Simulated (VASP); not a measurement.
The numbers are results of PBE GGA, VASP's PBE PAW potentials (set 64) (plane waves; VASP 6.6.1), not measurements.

Input for VASP

KPOINTS:
```
Automatic mesh
0
G
4 4 1
```

POSCAR:
```
Rb(111) slab
1
    8.0219660809     0.0000000000     0.0000000000
   -4.0109825384     6.9472265689     0.0000000000
    0.0000000000     0.0000000000    24.8842940817
Rb
6
Direct
  0.3333330000   0.6666670000   0.3506188746
  0.0000000000   0.0000000000   0.4062666756
  0.6666670000   0.3333330000   0.4590267107
  0.3333330000   0.6666670000   0.5409732893
  0.0000000000   0.0000000000   0.5937333244
  0.6666670000   0.3333330000   0.6493811254
```

### INCAR
```
ALGO = Normal
DIPOL = 0.5 0.5 0.5
EDIFF = 1E-6
ENCUT = 400
GGA = PE
IDIPOL = 3
ISMEAR = 1
LASPH = .TRUE.
LCHARG = .FALSE.
LDIPOL = .TRUE.
LMAXMIX = 4
LORBIT = 11
LREAL = .FALSE.
LVHAR = .TRUE.
LWAVE = .FALSE.
NELM = 100
NELMIN = 4
PREC = Normal
SIGMA = 0.1
SYSTEM = Rb(111) slab
```

POTCAR, in this order: Rb_sv (PBE.64 set). Program: vasp_std. Read from the step before: WAVECAR.

The run wrote:

**OSZICAR**
```
       N       E                     dE             d eps       ncg     rms          rms(c)
DAV:   1    -0.493346091217E+01   -0.49335E+01   -0.39891E-06   168   0.301E-03    0.578E-04
DAV:   2    -0.493346088248E+01    0.29688E-07   -0.15409E-07   192   0.109E-03    0.250E-04
DAV:   3    -0.493346088301E+01   -0.52432E-09   -0.95255E-08   200   0.845E-04    0.111E-04
DAV:   4    -0.493346088341E+01   -0.39836E-09   -0.65222E-09   152   0.375E-04
   1 F= -.49334609E+01 E0= -.49318847E+01  d E =-.472866E-02
```

**OUTCAR**
```
------------------------ aborting loop because EDIFF is reached ----------------------------------------
  FORCE on cell =-STRESS in cart. coord.  units (eV):
  Direction    XX          YY          ZZ          XY          YZ          ZX
  --------------------------------------------------------------------------------------
  Total        0.0779767      0.0779767     -0.0854969      0.0000000      0.0000000      0.0000000
  in kB        0.0900861      0.0900861     -0.0987742      0.0000000      0.0000000      0.0000000
  external PRESSURE =       0.0271327 kB  Pullay stress =       0.0000000 kB
  volume of cell :     1386.81
      direct lattice vectors                 reciprocal lattice vectors
     8.021966081  0.000000000  0.000000000     0.124657720  0.071971157  0.000000000
    -4.010982538  6.947226569  0.000000000     0.000000000  0.143942333  0.000000000
     0.000000000  0.000000000 24.884294082     0.000000000  0.000000000  0.040185990
 POSITION                                       TOTAL-FORCE (eV/Angst)
 -----------------------------------------------------------------------------------
     -0.00000      4.63149      8.72490         0.000000     -0.000000      0.017216
      0.00000      0.00000     10.10966         0.000000     -0.000000     -0.004588
      4.01099      2.31574     11.42256        -0.000000      0.000000     -0.021478
     -0.00000      4.63149     13.46174         0.000000     -0.000000      0.021478
      0.00000      0.00000     14.77463         0.000000      0.000000      0.004588
      4.01099      2.31574     16.15939        -0.000000      0.000000     -0.017216
 -----------------------------------------------------------------------------------
    total drift:                                0.000000      0.000000      0.000000
  FREE ENERGIE OF THE ION-ELECTRON SYSTEM (eV)
  ---------------------------------------------------
  free  energy   TOTEN  =        -4.9334608834 eV

  energy  without entropy=       -4.9287322274  energy(sigma->0) =       -4.93188466

 total charge

# of ion       s       p       d       tot
------------------------------------------
    1        1.967   5.320   0.004   7.291
    2        1.970   5.318   0.004   7.292
    3        1.962   5.327   0.006   7.295
    4        1.962   5.327   0.006   7.295
    5        1.970   5.318   0.004   7.292
    6        1.967   5.320   0.004   7.291
--------------------------------------------------
tot         11.799  31.930   0.027  43.756
```
(Selected blocks of OUTCAR.)

The cell is a thin slab with vacuum, built from Rb (bcc): (111) face.
